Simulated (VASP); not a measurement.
All values below come from LDA (Ceperley-Alder, Perdew-Zunger), VASP's LDA PAW potentials (set 64) (plane waves; VASP).

VASP input:

INCAR:
```
LREAL = F
SYSTEM = P
NELM = 100   # most electronic steps
PREC = Accurate
EDIFF = 1E-7   # SCF stop (eV)
ALGO = Normal   # blocked Davidson
ISMEAR = 0   # Gaussian
LWAVE = F
SIGMA = 0.05   # width (eV)
ICHARG = 11
LCHARG = F
ENCUT = 520
LORBIT = 11
LASPH = T
```

File KPOINTS:
```
k-points along high-symmetry lines
8
Line-mode
Reciprocal
  0.000000   0.000000   0.000000 ! GAMMA
 -0.500000   0.500000   0.000000 ! Y

 -0.500000   0.500000   0.000000 ! Y
 -0.274939   0.725061   0.000000 ! C_0

  0.274939   0.274939   0.000000 ! SIGMA_0
  0.000000   0.000000   0.000000 ! GAMMA

  0.000000   0.000000   0.000000 ! GAMMA
  0.000000   0.000000   0.500000 ! Z

  0.000000   0.000000   0.500000 ! Z
  0.274939   0.274939   0.500000 ! A_0

 -0.274939   0.725061   0.500000 ! E_0
 -0.500000   0.500000   0.500000 ! T

 -0.500000   0.500000   0.500000 ! T
 -0.500000   0.500000   0.000000 ! Y

  0.000000   0.000000   0.000000 ! GAMMA
  0.000000   0.500000   0.000000 ! S

  0.000000   0.500000   0.000000 ! S
  0.000000   0.500000   0.500000 ! R

  0.000000   0.500000   0.500000 ! R
  0.000000   0.000000   0.500000 ! Z

  0.000000   0.000000   0.500000 ! Z
 -0.500000   0.500000   0.500000 ! T
```

### POSCAR
```
P
1
    1.6526116359    -5.0548752922     0.0000000000
    1.6526116359     5.0548752922     0.0000000000
    0.0000000000     0.0000000000     4.1229419642
P
4
Direct
  0.1068332863   0.8931667137   0.9288974609
  0.3931667137   0.6068332863   0.4288974609
  0.6068332863   0.3931667137   0.5711025391
  0.8931667137   0.1068332863   0.0711025391
```

POTCAR, in this order: P (LDA.64 set). Program: vasp_std. Read from the step before: CHGCAR.

Output of the run:

**OSZICAR**
```
       N       E                     dE             d eps       ncg     rms          rms(c)
DAV:   1     0.632989172971E+02    0.63299E+02   -0.85892E+03  2464   0.122E+03
DAV:   2    -0.175986887933E+02   -0.80898E+02   -0.78495E+02  3246   0.178E+02
DAV:   3    -0.217822664480E+02   -0.41836E+01   -0.41258E+01  3346   0.419E+01
DAV:   4    -0.218417561169E+02   -0.59490E-01   -0.59406E-01  3042   0.570E+00
DAV:   5    -0.218430374053E+02   -0.12813E-02   -0.12811E-02  3414   0.717E-01
DAV:   6    -0.218430683430E+02   -0.30938E-04   -0.30934E-04  3120   0.105E-01
DAV:   7    -0.218430696105E+02   -0.12674E-05   -0.12682E-05  3482   0.166E-02
DAV:   8    -0.218430696399E+02   -0.29371E-07   -0.29336E-07  2638   0.258E-03
   1 F= -.21843070E+02 E0= -.21843045E+02  d E =-.486516E-04
```

OUTCAR:
```
 val. band max:        7.5463645624   @ k =   0.0000   0.0000   0.3571

 cond. band min:       7.7225954295   @ k =  -0.4357   0.5643   0.0000



 k-point     1 :       0.0000    0.0000    0.0000
  band No.  band energies     occupation
      1      -8.5256      2.00000
      2      -5.0656      2.00000
      3      -1.4789      2.00000
      4       0.1404      2.00000
      5       2.3859      2.00000
      6       3.4851      2.00000
      7       3.5169      2.00000
      8       4.6883      2.00000
      9       4.9101      2.00000
     10       6.2068      2.00000
     11       8.6183      0.00000
     12       8.7968      0.00000
     13       9.4485      0.00000
     14      11.1280      0.00000

 k-point     2 :      -0.0714    0.0714    0.0000
  band No.  band energies     occupation
      1      -8.5106      2.00000
      2      -5.1158      2.00000
      3      -1.4705      2.00000
      4       0.1993      2.00000
      5       2.4174      2.00000
      6       3.4409      2.00000
      7       3.4654      2.00000
      8       4.6438      2.00000
      9       4.9408      2.00000
     10       6.3161      2.00000
     11       8.6757      0.00000
     12       8.7187      0.00000
     13       9.5296      0.00000
     14      11.1088      0.00000

 k-point     3 :      -0.1429    0.1429    0.0000
  band No.  band energies     occupation
      1      -8.4670      2.00000
      2      -5.2538      2.00000
      3      -1.4463      2.00000
      4       0.3629      2.00000
      5       2.4946      2.00000
      6       3.2497      2.00000
      7       3.4138      2.00000
      8       4.5497      2.00000
      9       5.0235      2.00000
     10       6.6056      2.00000
     11       8.5581      0.00000
     12       8.7937      0.00000
     13       9.6957      0.00000
     14      11.0578      0.00000

 k-point     4 :      -0.2143    0.2143    0.0000
  band No.  band energies     occupation
      1      -8.3996      2.00000
...
```

The density is held fixed in this step, so its total energy and stress have no physical meaning. The two band edges printed don't bound a gap: band 11 is filled at some k-points of the path and empty at others, so LDA makes this crystal a metal, though black phosphorus is a semiconductor.

The compound is P in the black structure. It was relaxed first, which changed the volume by -9 %.
